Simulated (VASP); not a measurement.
# CaSb2 with r2SCAN: from relaxation to properties, part 2 of 5

How well does r2SCAN reproduce what experiment finds for CaSb2? The cell is relaxed first, and properties follow on it. The start is a computed cell from the Materials Project.

VASP 6.6.1, plane waves and PAW; the level of theory is named at each step.

Still holding for the runs below: The k-mesh is coarse for a metal.

So far. Step 2 (Relaxing cell and atoms (r2SCAN)): It ends with a largest force of 0.008 eV/Å and a pressure of 0.01 GPa.

## Step 3: Density, ELF and potential (r2SCAN)

Level of this step: r2SCAN; plane waves and PAW (Ca_sv, Sb) (VASP).

A single point on the relaxed cell gives a clean self-consistent state, with density, ELF and potential written out.

INCAR

```
SYSTEM = CaSb2
PREC = Accurate
ENCUT = 400
EDIFF = 1E-06
NELM = 100
ISMEAR = 0
SIGMA = 0.05
LREAL = .FALSE.
ALGO = Normal
METAGGA = R2SCAN
LASPH = .TRUE.
NBANDS = 26
LORBIT = 11
LWAVE = .FALSE.
LCHARG = .TRUE.
ISIF = 2
LELF = .TRUE.
LVHAR = .TRUE.
```

POSCAR

```
CaSb2
1.0
    4.7416837771      0.0000000000     -0.1263469933
    0.0000000000      4.2663206452      0.0000000000
   -2.2870997100      0.0000000000      8.7926201213
Ca Sb
2 4
Direct
    0.4410885557      0.2500000000      0.2871665724
    0.5589114443      0.7500000000      0.7128334276
    0.8087143576      0.2500000000      0.0223305380
    0.1912856424      0.7500000000      0.9776694620
    0.0160952902      0.2500000000      0.6154024184
    0.9839047098      0.7500000000      0.3845975816
```

KPOINTS

```
Automatic mesh
0
Gamma
5 5 3
0 0 0
```

PAW data sets: Ca_sv and Sb (PBE family, release 64).

On the command line:

```console
> mpirun -np 4 vasp_std
```

Output:

```text
[banner, memory and clock lines left out]
running    4 mpi-ranks, on    1 nodes
 distrk:  each k-point on    4 cores,    1 groups
 distr:  one band on    1 cores,    4 groups

 POSCAR found type information on POSCAR CaSb
 POSCAR found :  2 types and       6 ions
 [... a notice as in an earlier step ...]

 LDA part: xc-table for (None), standard interpolation
|                                                                             |
|           W    W    AA    RRRRR   N    N  II  N    N   GGGG   !!!           |
|           W    W   A  A   R    R  NN   N  II  NN   N  G    G  !!!           |
|           W    W  A    A  R    R  N N  N  II  N N  N  G       !!!           |
|           W WW W  AAAAAA  RRRRR   N  N N  II  N  N N  G  GGG   !            |
|           WW  WW  A    A  R   R   N   NN  II  N   NN  G    G                |
|           W    W  A    A  R    R  N    N  II  N    N   GGGG   !!!           |
|                                                                             |
|     The number of bands has been changed from the values supplied in        |
|     The orbitals not found in the WAVECAR file will be initialized with     |
|     random numbers, which is usually adequate. For correlated               |
|     calculations, however, you should redo the groundstate calculation.     |
|     I found NBANDS = 26. Now, NBANDS = 28.                                  |
|                                                                             |

 POSCAR, INCAR and KPOINTS ok, starting setup
 FFT: planning ... GRIDC
 FFT: planning ... GRID_SOFT
 FFT: planning ... GRID
 WAVECAR not read
 entering main loop
       N       E                     dE             d eps       ncg     rms          rms(c)
DAV:   1     0.161534498583E+03    0.16153E+03   -0.15344E+04  1392   0.105E+03
DAV:   2    -0.105254937221E+03   -0.26679E+03   -0.26171E+03  1480   0.292E+02
DAV:   3    -0.125642806385E+03   -0.20388E+02   -0.20139E+02  2204   0.637E+01
DAV:   4    -0.127215307495E+03   -0.15725E+01   -0.15599E+01  2232   0.147E+01
DAV:   5    -0.127282248016E+03   -0.66941E-01   -0.66928E-01  1956   0.272E+00    0.529E+00
DAV:   6    -0.121033399147E+03    0.62488E+01   -0.53158E+00  2208   0.110E+01    0.452E+00
DAV:   7    -0.121132224318E+03   -0.98825E-01   -0.40216E-01  2000   0.305E+00    0.262E+00
DAV:   8    -0.121157629975E+03   -0.25406E-01   -0.10152E-01  2100   0.195E+00    0.248E-01
DAV:   9    -0.121157922316E+03   -0.29234E-03   -0.43092E-03  1860   0.358E-01    0.106E-01
DAV:  10    -0.121158033284E+03   -0.11097E-03   -0.75558E-04  2228   0.116E-01    0.382E-02
DAV:  11    -0.121158060292E+03   -0.27008E-04   -0.92342E-05  2312   0.491E-02    0.157E-02
DAV:  12    -0.121158063141E+03   -0.28493E-05   -0.13050E-05  1732   0.204E-02    0.432E-03
DAV:  13    -0.121158062957E+03    0.18405E-06   -0.14832E-06  1232   0.846E-03
   1 F= -.12115806E+03 E0= -.12115802E+03  d E =-.837882E-04
```

Wall time 78 s (4 MPI ranks of AMD EPYC 7R43, shared host); peak memory 0.6 GiB.

From OUTCAR (step 3):

```text
  LATTYP: Found a simple monoclinic cell.
 ALAT       =     4.7433668006
 B/A-ratio  =     0.8994287865
 C/A-ratio  =     1.8988999463
 COS(beta)  =    -0.2467890792

 Found     24 irreducible k-points:

   k-points           NKPTS =     24   k-points in BZ     NKDIM =     24   number of bands    NBANDS=     28

   ENCUT  =  400.0 eV  29.40 Ry    5.42 a.u.   7.74  6.96 14.82*2*pi/ulx,y,z

   NELECT =      40.0000    total number of electrons

 E-fermi :   6.3297

 k-point     1 :       0.0000    0.0000    0.0000
  band No.  band energies     occupation
    ...
     16       3.5903      2.00000
     17       3.6189      2.00000
     18       3.7990      2.00000
     19       5.4636      2.00000
     20       6.2328      1.99388
     21       6.6688      0.00000
     22       7.3386      0.00000
     23       7.3494      0.00000
     24       8.1532      0.00000
     25       8.6073      0.00000
    ...

 k-point     2 :       0.2000    0.0000    0.0000
  band No.  band energies     occupation
    ...
     16       3.6383      2.00000
     17       3.8958      2.00000
     18       3.9263      2.00000
     19       5.0509      2.00000
     20       6.0725      2.00000
     21       6.7410      0.00000
     22       6.8679      0.00000
     23       7.6772      0.00000
     24       8.2552      0.00000
     25       8.6710      0.00000
    ...

  Total        0.0318456     -0.0087994      0.0153563      0.0000000      0.0000000      0.0144656
  in kB        0.2888523     -0.0798140      0.1392878      0.0000000      0.0000000      0.1312088
  external PRESSURE =       0.1161087 kB  Pullay stress =       0.0000000 kB

 POSITION                                       TOTAL-FORCE (eV/Angst)
 -----------------------------------------------------------------------------------
      1.43472      1.06658      2.46922         0.003417      0.000000     -0.002969
      1.01986      3.19974      6.19706        -0.003417      0.000000      0.002969
      3.78360      1.06658      0.09417        -0.005719      0.000000      0.005740
     -1.32901      3.19974      8.57211         0.005719      0.000000     -0.005740
     -1.33117      1.06658      5.40897        -0.000938      0.000000     -0.008149
      3.78575      3.19974      3.25731         0.000938      0.000000      0.008149
 -----------------------------------------------------------------------------------
    total drift:                                0.000000      0.000000     -0.000000

  FREE ENERGIE OF THE ION-ELECTRON SYSTEM (eV)
  ---------------------------------------------------
  free  energy   TOTEN  =      -121.1580629574 eV

  energy  without entropy=     -121.1579791692  energy(sigma->0) =     -121.15802106

[... 5 parts as in an earlier step ...]

[... 7 further parts left out ...]
```

Numbers from this step:

```
SCF cycles          : 13
bands               : 28
free energy (TOTEN) : -121.1581 eV
pressure            : 0.01161 GPa
```

Valence electrons inside each PAW sphere by angular momentum. Sphere charges, by row:

```csv
atom,s (e),p (e),d (e),tot (e)
Ca1,2.024,5.841,0.243,8.108
Ca2,2.024,5.841,0.243,8.108
Sb3,1.164,1.235,0.028,2.427
Sb4,1.164,1.235,0.028,2.427
Sb5,1.156,1.268,0.025,2.449
Sb6,1.156,1.268,0.025,2.449
```

ELF in the ac plane at fractional y = 0.250, with atoms of Ca and Sb within 0.2 Å of it. It is the smooth field of the valence electrons, not physical close to the nuclei.

Values, 24 rows by 14 columns, each cell a mean:
```
0.55 0.36 0.19 0.08 0.05 0.10 0.36 0.75 0.86 0.86 0.81 0.74 0.71 0.67
0.38 0.20 0.09 0.05 0.04 0.11 0.38 0.76 0.88 0.91 0.89 0.84 0.76 0.61
0.17 0.08 0.04 0.03 0.04 0.09 0.31 0.69 0.85 0.90 0.88 0.80 0.63 0.39
0.07 0.07 0.07 0.07 0.07 0.08 0.18 0.48 0.69 0.75 0.70 0.52 0.30 0.14
0.24 0.30 0.35 0.35 0.28 0.18 0.13 0.22 0.35 0.39 0.31 0.19 0.14 0.17
0.65 0.70 0.74 0.75 0.67 0.48 0.24 0.13 0.13 0.15 0.18 0.29 0.44 0.56
0.81 0.83 0.87 0.89 0.86 0.72 0.42 0.15 0.12 0.23 0.47 0.69 0.80 0.82
0.76 0.79 0.87 0.92 0.91 0.79 0.47 0.15 0.20 0.49 0.79 0.88 0.89 0.83
0.59 0.70 0.85 0.91 0.89 0.73 0.38 0.15 0.35 0.71 0.89 0.92 0.87 0.74
0.51 0.67 0.83 0.87 0.79 0.56 0.22 0.17 0.49 0.80 0.91 0.91 0.83 0.65
0.59 0.68 0.75 0.73 0.57 0.31 0.12 0.20 0.55 0.80 0.87 0.87 0.79 0.65
0.59 0.60 0.57 0.46 0.28 0.13 0.08 0.17 0.45 0.68 0.77 0.77 0.71 0.62
0.47 0.41 0.33 0.21 0.11 0.05 0.03 0.05 0.13 0.31 0.51 0.57 0.56 0.52
0.28 0.22 0.16 0.09 0.03 0.03 0.09 0.12 0.07 0.07 0.17 0.31 0.35 0.33
0.14 0.12 0.08 0.03 0.11 0.40 0.61 0.63 0.46 0.15 0.05 0.12 0.17 0.17
0.09 0.07 0.04 0.09 0.51 0.72 0.71 0.72 0.70 0.36 0.04 0.06 0.09 0.10
0.10 0.06 0.04 0.31 0.71 0.64 0.48 0.62 0.71 0.38 0.04 0.05 0.09 0.10
0.22 0.11 0.06 0.43 0.72 0.63 0.55 0.70 0.64 0.21 0.05 0.16 0.24 0.26
0.53 0.27 0.08 0.31 0.67 0.73 0.73 0.64 0.31 0.10 0.30 0.53 0.61 0.62
0.78 0.52 0.17 0.10 0.31 0.43 0.39 0.18 0.13 0.41 0.75 0.85 0.86 0.85
0.83 0.68 0.36 0.10 0.05 0.05 0.04 0.14 0.49 0.81 0.90 0.91 0.90 0.89
0.79 0.68 0.47 0.21 0.08 0.05 0.11 0.44 0.77 0.88 0.88 0.85 0.84 0.83
0.70 0.61 0.42 0.21 0.10 0.08 0.22 0.62 0.82 0.85 0.78 0.66 0.65 0.70
0.63 0.51 0.32 0.14 0.07 0.09 0.29 0.70 0.84 0.83 0.70 0.55 0.57 0.64
```
Columns run along a (4.7 Å), rows up along c (9.1 Å). Atoms in or near the plane, at fractional coordinates: Ca at (0.44, 0.29), Sb at (0.81, 0.02), Sb at (0.02, 0.62).

Electrostatic potential energy in the ac plane at fractional y = 0.250, with atoms of Ca and Sb within 0.2 Å of it. With pseudopotentials it is smooth inside the atoms' cores, unlike the true potential.

Values in eV, 24 rows by 14 columns, each cell a mean:
```
 -5   0   2   2   3   3   2  -2 -15 -48 -75 -78 -63 -30
  0   2   2   3   3   3   2   0  -6 -20 -35 -34 -19  -6
  2   3   3   3   3   3   3   2  -1  -3  -5  -4  -2   0
  3   3   3   3   3   3   3   3   2   1   1   1   2   2
  2   1   2   2   3   3   3   3   2   2   2   3   3   2
 -3  -4  -3   0   2   3   3   2   2   2   2   2   1   0
-26 -29 -18  -5   0   2   2   2   2   2   2   1  -3 -12
-71 -70 -49 -15  -2   2   2   2   2   2   1  -3 -19 -50
-85 -83 -63 -19  -2   2   2   3   3   2   0 -11 -48 -80
-84 -80 -50 -11   0   2   3   3   3   2  -1 -19 -60 -84
-71 -51 -20  -3   1   2   3   3   3   2  -2 -15 -47 -71
-23 -11  -3   1   2   2   2   2   2   1  -1  -6 -17 -27
 -3  -1   1   2   1   1   0   0   0   0   0  -1  -3  -4
  1   1   2   1  -1  -3  -4  -5  -4  -2  -1   0   0   1
  2   2   1  -1  -5 -10 -15 -16 -12  -6  -2   0   1   2
  2   1  -1  -5 -13 -22 -29 -27 -20 -10  -3   0   2   2
  2   1  -2  -9 -21 -32 -39 -34 -22 -11  -3   1   2   2
  2   0  -3 -12 -23 -33 -37 -29 -18  -7  -1   1   2   3
  2   0  -3  -9 -18 -24 -24 -18  -9  -3   0   2   2   2
  0   0  -2  -5  -9 -12 -11  -7  -3  -1   0  -1  -1  -1
 -5  -2  -1  -1  -3  -3  -3  -1  -1  -2  -6 -15 -19 -13
-15  -4   0   1   0   0   1   0  -2 -11 -38 -60 -63 -47
-23  -4   0   2   2   2   2   0  -8 -37 -75 -84 -84 -68
-16  -3   1   2   2   2   2  -2 -16 -56 -84 -85 -83 -62
```
Columns run along a (4.7 Å; values clipped at the 3rd and 97th percentile), rows up along c (9.1 Å). Atoms in or near the plane, at fractional coordinates: Ca at (0.44, 0.29), Sb at (0.81, 0.02), Sb at (0.02, 0.62).

Valence density in the ac plane at fractional y = 0.250, with atoms of Ca and Sb within 0.2 Å of it. It is the smooth field of the valence electrons, not physical close to the nuclei.

Ten steps, logarithmic in the rise over the least value, from '0' (-0.3 e/Å³) to '9' (6.0 e/Å³), each cell a mean:
```
44433344554445
44333344455554
43333334444444
33333334444443
44443333344334
44444433333444
55544433334444
44554443344455
13454433344554
13554433344543
44544333444554
44443333344455
44433333344444
44333344444444
33334566544444
33345788754333
33347999754333
33458998743333
44457886544444
44445554444444
44444444444555
54443334455445
54443344454234
44433344553034
```
Columns run along a (4.7 Å), rows up along c (9.1 Å). Atoms in or near the plane, at fractional coordinates: Ca at (0.44, 0.29), Sb at (0.81, 0.02), Sb at (0.02, 0.62).

In this run the pressure is 0.01 GPa, small enough to go on.

(Part 2 of 5 ends here.)

[Lines on the potential files, build, host, timing and source positions are cut from VASP's logs without a mark.]

[Logs are printed without paths, hosts, clocks, repeated set-up lines and the standing remarks that a program may print on its own settings, such as how far it seeks lower states.]

[Hosts, paths, dates, database ids (printed as entryN), source tags and the programs' standing remarks are cut or masked in the printed files.]

[A measured line is paired with the nearest computed mode of its activity, which favours agreement.]

[In band tables of VASP the shares of atoms and orbitals are scaled to a sum of 1 inside the atoms' spheres.]
